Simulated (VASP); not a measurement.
Input:

```
CELL_PARAMETERS angstrom
      5.61612     0.00000     0.00000
      0.00000     5.61612     0.00000
      0.00000     0.00000     5.61612
ATOMIC_POSITIONS crystal
  Cs 0.00000 0.00000 0.00000
  Ge 0.50000 0.50000 0.50000
  Br 0.50000 0.50000 0.00000
  Br 0.00000 0.50000 0.50000
  Br 0.50000 0.00000 0.50000
```

All values below come from PBE GGA, VASP's PBE PAW potentials (set 64) (plane waves; VASP). Settings: 400 eV cut-off, 4×4×4 Γ-centred mesh, Gaussian smearing of 0.050 eV, potentials Cs_sv Ge_d Br.

### Question
Estimate the energy per atom (σ→0).

### Answer

- energy per atom (σ→0) = -3.169 eV/atom

The structure comes from a computed database's CsGeBr3 entry (Pm-3m); how it stands against other phases isn't given here. It was relaxed first.
